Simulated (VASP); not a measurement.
# K8MgZn7F24 (P1) in VASP: further runs

Runs on K8MgZn7F24. Level: PBEsol. Tasks: single point.

Everything below comes from runs of VASP 6.6.1. Logs are shortened: lines on timing, memory, paths and dates and some standing lists are left out, and cuts for length are marked.

## Step 1: The cell of the first run

The typed cell holds 40 atoms: a = 8.090 Å, b = 8.090 Å, c = 8.090 Å, α = 90.00°, β = 90.00°, γ = 90.00°.

## Step 2: Single point, PBEsol

The input, INCAR:

```
  ALGO = Normal
  EDIFF = 1E-6
  ENCUT = 520
  GGA = PS
  ISIF = 2
  ISMEAR = 1
  LASPH = T
  LCHARG = F
  LREAL = Auto
  LWAVE = F
  NBANDS = 189
  NELM = 100
  PREC = Accurate
  SIGMA = 0.05
```

The input, KPOINTS:

```
k-points
0
Gamma
  1 1 1
```

The input, POSCAR:

```
K8MgZn7F24
1.0
    8.0898880000      0.0000000000      0.0000000000
    0.0000000000      8.0898880000      0.0000000000
    0.0000000000      0.0000000000      8.0898880000
K Mg Zn F
8 1 7 24
Direct
    0.0047080000      0.0008680000      0.0037680000
    0.9973200000      0.0018940000      0.5003520000
    0.9986050000      0.5015760000      0.9994640000
    0.9972850000      0.5035920000      0.4954660000
    0.4938900000      0.9996430000      0.9951800000
    0.4994630000      0.0032410000      0.5015090000
    0.4941070000      0.4999970000      0.9963760000
    0.4991330000      0.4987780000      0.5004610000
    0.2488310000      0.2505240000      0.2535250000
    0.2495590000      0.2492960000      0.7510560000
    0.2514450000      0.7493920000      0.2519950000
    0.2491980000      0.7460590000      0.7501390000
    0.7497300000      0.2497500000      0.2495870000
    0.7481110000      0.2496280000      0.7478020000
    0.7483240000      0.7480420000      0.2524680000
    0.7521880000      0.7537250000      0.7507990000
    0.2485770000      0.2448420000      0.0007230000
    0.2513500000      0.2493020000      0.5019750000
    0.2497530000      0.7519670000      0.0001750000
    0.2546260000      0.7504270000      0.5031410000
    0.7524300000      0.2484720000      0.9987250000
    0.7502130000      0.2458530000      0.5001940000
    0.7504970000      0.7503710000      0.0025360000
    0.7478550000      0.7480880000      0.5020460000
    0.0014660000      0.2504500000      0.2544870000
    0.9974150000      0.2500370000      0.7561300000
    0.0047510000      0.7492470000      0.2494750000
    0.9992180000      0.7521940000      0.7510150000
    0.4961460000      0.2504370000      0.2511070000
    0.5022860000      0.2499010000      0.7501250000
    0.4986090000      0.7519890000      0.2468040000
    0.4991320000      0.7496980000      0.7451830000
    0.2462340000      0.9996880000      0.2527110000
    0.2542280000      0.9981390000      0.7512610000
    0.2496260000      0.5012190000      0.2512200000
    0.2492610000      0.5019680000      0.7474780000
    0.7508630000      0.0024630000      0.2494350000
    0.7471050000      0.0024520000      0.7484040000
    0.7488650000      0.5038470000      0.2476570000
    0.7501070000      0.4987590000      0.7515860000
```

Potentials or basis: VASP PAW PBE potentials, release 64 (K_sv, Mg, Zn, F).

Launch:

```console
> cat potpaw_PBE.64/K_sv/POTCAR potpaw_PBE.64/Mg/POTCAR potpaw_PBE.64/Zn/POTCAR potpaw_PBE.64/F/POTCAR > POTCAR
> mpirun -np 1 vasp_gam > vasp.out
```

OUTCAR:

```text
EDIFF = 1E-6
   ENCUT = 520
   GGA = PS
   ISIF = 2
   ISMEAR = 1
   LASPH = T
   LREAL = Auto
   NELM = 100
   PREC = Accurate

 ion  position               nearest neighbor table
   1  0.005  0.001  0.004-  17 2.79  33 2.81  19 2.83  26 2.84  27 2.85  37 2.86   9 3.47
   2  0.997  0.002  0.500-  22 2.81  25 2.83  33 2.84  37 2.85  38 2.85   9 3.49
   3  0.999  0.502  0.999-  26 2.83  40 2.84  23 2.84  27 2.85  39 2.85  28 2.85  21 2.86   9 3.53

   4  0.997  0.504  0.495-  27 2.81  24 2.83  25 2.83  39 2.84  35 2.84   9 3.49
   5  0.494  1.000  0.995-  34 2.77  17 2.81  19 2.81  30 2.83  31 2.86   9 3.52
   6  0.499  0.003  0.502-  22 2.82  18 2.83  38 2.83  34 2.83  30 2.83  32 2.84  29 2.85  20 2.85
                             9 3.48
   7  0.494  0.500  0.996-  36 2.82  19 2.84  30 2.84  35 2.86   9 3.51
   8  0.499  0.499  0.500-  32 2.84  20 2.84  36 2.84  18 2.84  29 2.85  24 2.85  30 2.85  35 2.85
                             9 3.48
   9  0.249  0.251  0.254-  29 2.00  25 2.00  18 2.01  35 2.03  33 2.03  17 2.05   1 3.47   8 3.48
                             6 3.48   4 3.49   2 3.49   7 3.51   5 3.52   3 3.53
  10  0.250  0.249  0.751-  18 2.02  17 2.02  34 2.03  26 2.04  36 2.04  30 2.04
  11  0.251  0.749  0.252-  27 2.00  31 2.00  35 2.01  33 2.03  20 2.03  19 2.04
  12  0.249  0.746  0.750-  36 1.97  20 2.00  32 2.02  28 2.02  19 2.02  34 2.04
  13  0.750  0.250  0.250-  37 2.00  22 2.03  21 2.03  25 2.04  29 2.05  39 2.06
  14  0.748  0.250  0.748-  30 1.99  38 2.00  22 2.00  40 2.02  26 2.02  21 2.03
  15  0.748  0.748  0.252-  39 1.98  24 2.02  31 2.02  23 2.02  37 2.06  27 2.07
  16  0.752  0.754  0.751-  28 2.00  38 2.01  24 2.01  23 2.04  32 2.05  40 2.06
  17  0.249  0.245  0.001-  10 2.02   9 2.05   1 2.79   5 2.81
  18  0.251  0.249  0.502-   9 2.01  10 2.02   6 2.83   8 2.84
  19  0.250  0.752  0.000-  12 2.02  11 2.04   5 2.81   1 2.83   7 2.84
  20  0.255  0.750  0.503-  12 2.00  11 2.03   8 2.84   6 2.85
  21  0.752  0.248  0.999-  13 2.03  14 2.03   3 2.86
  22  0.750  0.246  0.500-  14 2.00  13 2.03   2 2.81   6 2.82
  23  0.750  0.750  0.003-  15 2.02  16 2.04   3 2.84
  24  0.748  0.748  0.502-  16 2.01  15 2.02   4 2.83   8 2.85
  25  0.001  0.250  0.254-   9 2.00  13 2.04   4 2.83   2 2.83
  26  0.997  0.250  0.756-  14 2.02  10 2.04   3 2.83   1 2.84
  27  0.005  0.749  0.249-  11 2.00  15 2.07   4 2.81   1 2.85   3 2.85
  28  0.999  0.752  0.751-  16 2.00  12 2.02   3 2.85
  29  0.496  0.250  0.251-   9 2.00  13 2.05   6 2.85   8 2.85
  30  0.502  0.250  0.750-  14 1.99  10 2.04   6 2.83   5 2.83   7 2.84   8 2.85
  31  0.499  0.752  0.247-  11 2.00  15 2.02   5 2.86
  32  0.499  0.750  0.745-  12 2.02  16 2.05   8 2.84   6 2.84
  33  0.246  1.000  0.253-  11 2.03   9 2.03   1 2.81   2 2.84
  34  0.254  0.998  0.751-  10 2.03  12 2.04   5 2.77   6 2.83
  35  0.250  0.501  0.251-  11 2.01   9 2.03   4 2.84   8 2.85   7 2.86
  36  0.249  0.502  0.747-  12 1.97  10 2.04   7 2.82   8 2.84
  37  0.751  0.002  0.249-  13 2.00  15 2.06   2 2.85   1 2.86
  38  0.747  0.002  0.748-  14 2.00  16 2.01   6 2.83   2 2.85
  39  0.749  0.504  0.248-  15 1.98  13 2.06   4 2.84   3 2.85
  40  0.750  0.499  0.752-  14 2.02  16 2.06   3 2.84

  LATTYP: Found a simple cubic cell.
 ALAT       =     8.0898880000

  Lattice vectors:

 A1 = (   8.0898880000,   0.0000000000,   0.0000000000)
 A2 = (   0.0000000000,   8.0898880000,   0.0000000000)
 A3 = (   0.0000000000,   0.0000000000,   8.0898880000)

Analysis of symmetry for initial positions (statically):
=====================================================================
 Subroutine PRICEL returns:
 Original cell was already a primitive cell.

 Routine SETGRP: Setting up the symmetry group for a
 simple cubic supercell.

 Subroutine GETGRP returns: Found  1 space group operations
 (whereof  1 operations were pure point group operations)
 out of a pool of 48 trial point group operations.

The static configuration has the point symmetry C_1 .

Analysis of symmetry for dynamics (positions and initial velocities):
=====================================================================
 Subroutine PRICEL returns:
 Original cell was already a primitive cell.

 Routine SETGRP: Setting up the symmetry group for a
 simple cubic supercell.

 Subroutine GETGRP returns: Found  1 space group operations
 (whereof  1 operations were pure point group operations)
 out of a pool of 48 trial point group operations.

The dynamic configuration has the point symmetry C_1 .

 Subroutine INISYM returns: Found  1 space group operations
 (whereof  1 operations are pure point group operations),
 and found     1 'primitive' translations

----------------------------------------------------------------------------------------

                                     Primitive cell

  volume of cell :     529.4531

  direct lattice vectors                    reciprocal lattice vectors
     8.089888000  0.000000000  0.000000000     0.123611106  0.000000000  0.000000000
     0.000000000  8.089888000  0.000000000     0.000000000  0.123611106  0.000000000
     0.000000000  0.000000000  8.089888000     0.000000000  0.000000000  0.123611106

  length of vectors
     8.089888000  8.089888000  8.089888000     0.123611106  0.123611106  0.123611106

  position of ions in fractional coordinates (direct lattice)
     0.004708000  0.000868000  0.003768000
     0.997320000  0.001894000  0.500352000
     0.998605000  0.501576000  0.999464000
     0.997285000  0.503592000  0.495466000
     0.493890000  0.999643000  0.995180000
     0.499463000  0.003241000  0.501509000
[... 32 lines left out ...]
     0.748865000  0.503847000  0.247657000
     0.750107000  0.498759000  0.751586000

  ion indices of the primitive-cell ions
   primitive index   ion index
                 1           1
                 2           2
                 3           3
                 4           4
                 5           5
                 6           6
[... 32 lines left out ...]
                39          39
                40          40

----------------------------------------------------------------------------------------

 KPOINTS: k-points

Automatic generation of k-mesh.
 Grid dimensions read from file:
 generate k-points for:    1    1    1

 Generating k-lattice:

  Cartesian coordinates                     Fractional coordinates (reciprocal lattice)
     0.123611106  0.000000000  0.000000000     1.000000000  0.000000000  0.000000000
     0.000000000  0.123611106  0.000000000     0.000000000  1.000000000  0.000000000
     0.000000000  0.000000000  0.123611106     0.000000000  0.000000000  1.000000000

  Length of vectors
     0.123611106  0.123611106  0.123611106

  Shift w.r.t. Gamma in fractional coordinates (k-lattice)
     0.000000000  0.000000000  0.000000000

 Subroutine IBZKPT returns following result:
 ===========================================

 Found      1 irreducible k-points:

 Following reciprocal coordinates:
            Coordinates               Weight
  0.000000  0.000000  0.000000      1.000000
   k-points           NKPTS =      1   k-points in BZ     NKDIM =      1   number of bands    NBANDS=    189
   number of dos      NEDOS =    301   number of ions     NIONS =     40
   total plane-waves  NPLWV = 216000
   dimension x,y,z NGX =    60 NGY =   60 NGZ =   60
   dimension x,y,z NGXF=   120 NGYF=  120 NGZF=  120
   ions per type =               8   1   7  24
   NGX,Y,Z   is equivalent  to a cutoff of  12.33, 12.33, 12.33 a.u.
   NGXF,Y,Z  is equivalent  to a cutoff of  24.66, 24.66, 24.66 a.u.
 SYSTEM =  unknown system
   PREC   = accura    normal or accurate (medium, high low for compatibility)
   ISTART =      0    job   : 0-new  1-cont  2-samecut
   ICHARG =      2    charge: 1-file 2-atom 10-const
   ISPIN  =      1    spin polarized calculation?
   LNONCOLLINEAR =      F non collinear calculations
   LSORBIT =      F    spin-orbit coupling
   LASPH  =      T    aspherical Exc in radial PAW
   ENCUT  =  520.0 eV  38.22 Ry    6.18 a.u.  15.04 15.04 15.04*2*pi/ulx,y,z
   NELM   =    100;   NELMIN=  2; NELMDL= -5     # of ELM steps
   EDIFF  = 0.1E-05   stopping-criterion for ELM
   LREAL  =      T    real-space projection
   EDIFFG = 0.1E-04   stopping-criterion for IOM
   NSW    =      0    number of steps for IOM
   IBRION =     -1    ionic relax: 0-MD 1-quasi-New 2-CG
   NFREE  =      0    steps in history (QN), initial steepest desc. (CG)
   ISIF   =      2    stress and relaxation
   ISYM   =      2    0-nonsym 1-usesym 2-fastsym
   POTIM  = 0.5000    time-step for ionic-motion
   TEBEG  =    0.0;   TEEND  =   0.0 temperature during run
   PSTRESS=    0.0 pullay stress
   NELECT =     326.0000    total number of electrons
   NUPDOWN=      -1.0000    fix difference up-down
   EMIN   =  10.00;   EMAX   =-10.00  energy-range for DOS
   EFERMI =   0.00;   METHOD = LEGACY
   ISMEAR =     1;   SIGMA  =   0.05  broadening in eV -4-tet -1-fermi 0-gaus
   EFERMI_NEDOS =   21; number of points for ismear=-14 and -15
   IALGO  =     38    algorithm
   IMIX   =      4    mixing-type and parameters
     AMIX     =   0.40;   BMIX     =  1.00
     AMIX_MAG =   1.60;   BMIX_MAG =  1.00
  volume/ion in A,a.u.               =      13.24        89.32
  Fermi-wavevector in a.u.,A,eV,Ry     =   1.392745  2.631906 26.391736  1.939738
  Thomas-Fermi vector in A             =   2.516458
   LORBIT       =      0    0 simple, 1 ext, 2 COOP (PROOUT), +10 PAW based schemes
   GGA     = PS    functional components
   LHFCALC =     F    Hartree Fock is set to
   AEXX    =    0.0000 exact exchange contribution
   IVDW    =     0    specifies the selected vdW correction
   LEPSILON=     F    determine dielectric tensor
   LRPA    =     F    only Hartree local field effects (RPA)
 non-spin polarized calculation
 Methfessel and Paxton  Order N= 1 SIGMA  =   0.05
  energy-cutoff  :      520.00
  volume of cell :      529.45
 maximum number of plane-waves:      7122
   NGX = 31   NGY = 31   NGZ = 31

 number of electron     325.9999970 magnetization

 Free energy of the ion-electron system (eV)
  ---------------------------------------------------
  ext. energy  EPLUGINS =         0.00000000
  ---------------------------------------------------
  free energy    TOTEN  =      -174.47908156 eV

  energy without entropy =     -174.48798604  energy(sigma->0) =     -174.48204972

 E-fermi :  -0.7418     XC(G=0): -10.1016

 val. band max:       -0.7801134449   @ k =   0.0000   0.0000   0.0000
 cond. band min:       3.0495645969   @ k =   0.0000   0.0000   0.0000
 fundamental gap:      3.8296780419
 Fermi energy:        -0.7418032536

 k-point     1 :       0.0000    0.0000    0.0000
  band No.  band energies     occupation
      1     -27.7827      2.00000
      2     -27.7396      2.00000
      3     -27.7195      2.00000
      4     -27.7138      2.00000
      5     -27.6889      2.00000
      6     -27.6443      2.00000
[... 167 lines left out ...]
    174       7.5400      0.00000
    175       7.5572      0.00000
 [bands above 175 left out]

------------------------ aborting loop because EDIFF is reached ----------------------------------------

  FORCE on cell =-STRESS in cart. coord.  units (eV):
  Direction    XX          YY          ZZ          XY          YZ          ZX
  --------------------------------------------------------------------------------------
  -------------------------------------------------------------------------------------
  Total        1.5005043      1.5980995      1.3909978     -0.0537765     -0.0122609      0.0429844
  in kB        4.5406736      4.8360064      4.2092962     -0.1627329     -0.0371027      0.1300750
  external PRESSURE =       4.5286588 kB  Pullay stress =       0.0000000 kB

 VOLUME and BASIS-vectors are now :
 -----------------------------------------------------------------------------
  energy-cutoff  :      520.00
  volume of cell :      529.45
      direct lattice vectors                 reciprocal lattice vectors
     8.089888000  0.000000000  0.000000000     0.123611106  0.000000000  0.000000000
     0.000000000  8.089888000  0.000000000     0.000000000  0.123611106  0.000000000
     0.000000000  0.000000000  8.089888000     0.000000000  0.000000000  0.123611106

 POSITION                                       TOTAL-FORCE (eV/Angst)
 -----------------------------------------------------------------------------------
      0.03809      0.00702      0.03048        -0.102854     -0.027130     -0.040321
      8.06821      0.01532      4.04779         0.032994     -0.034226      0.020297
      8.07860      4.05769      8.08555        -0.059525     -0.008098     -0.019633
      8.06792      4.07400      4.00826         0.010436     -0.029987      0.104206
      3.99551      8.08700      8.05089         0.122089     -0.025732      0.065520
      4.04060      0.02622      4.05715        -0.008397     -0.083337     -0.006521
[... 32 lines left out ...]
      6.05823      4.07607      2.00352         0.009142     -0.448550      0.073715
      6.06828      4.03490      6.08025        -0.001682      0.220654     -0.044433
 -----------------------------------------------------------------------------------
    total drift:                               -0.005787      0.047479      0.005881

  FREE ENERGIE OF THE ION-ELECTRON SYSTEM (eV)
  ---------------------------------------------------
  free  energy   TOTEN  =      -174.4790815622 eV

  energy  without entropy=     -174.4879860354  energy(sigma->0) =     -174.48204972
```

It took 2.9 min on 1 thread of Intel Xeon Platinum 8375C at 2.90GHz (Ice Lake), shared host; peak memory 0.5 GiB.

Results:

```yaml
Free_energy: -174.4791 eV
Pressure: 0.5 GPa
Largest_force: 0.546 eV/Å
Band_gap_on_the_k_mesh: 3.83 eV
```

Forces in eV/Å, atoms in the order of the input:
```
K   -0.103 -0.027 -0.040
K    0.033 -0.034  0.020
K   -0.060 -0.008 -0.020
K    0.010 -0.030  0.104
K    0.122 -0.026  0.066
K   -0.008 -0.083 -0.007
K    0.133  0.024  0.025
K    0.035  0.055  0.031
Mg   0.032 -0.077 -0.128
Zn  -0.089 -0.050  0.000
Zn  -0.004  0.144 -0.012
Zn   0.072  0.411  0.060
Zn  -0.091  0.096 -0.137
Zn   0.219  0.131  0.248
Zn   0.141  0.433 -0.150
Zn  -0.292 -0.237  0.166
F    0.030  0.139  0.393
F   -0.047  0.038 -0.317
F    0.013 -0.070 -0.032
F   -0.093 -0.023 -0.206
F   -0.066  0.046  0.229
F   -0.002  0.123 -0.206
F   -0.003  0.029 -0.152
F    0.070  0.030 -0.154
F    0.251  0.077 -0.022
F    0.255 -0.006 -0.128
F   -0.386 -0.004  0.086
F    0.033 -0.004 -0.031
F   -0.146  0.034 -0.013
F   -0.361  0.059  0.007
F    0.079 -0.010  0.053
F    0.224 -0.030  0.130
F    0.052  0.439  0.015
F   -0.082  0.106 -0.029
F    0.009 -0.546 -0.010
F   -0.020 -0.413  0.071
F    0.000 -0.285  0.053
F    0.030 -0.218  0.005
F    0.009 -0.449  0.074
F   -0.002  0.221 -0.044
```

Caveat: the k points lie up to 0.78 Å⁻¹ apart; the PAW data sets were made with another functional, which shifts forces and pressure a little.

(Part 1 of 2 ends here.)
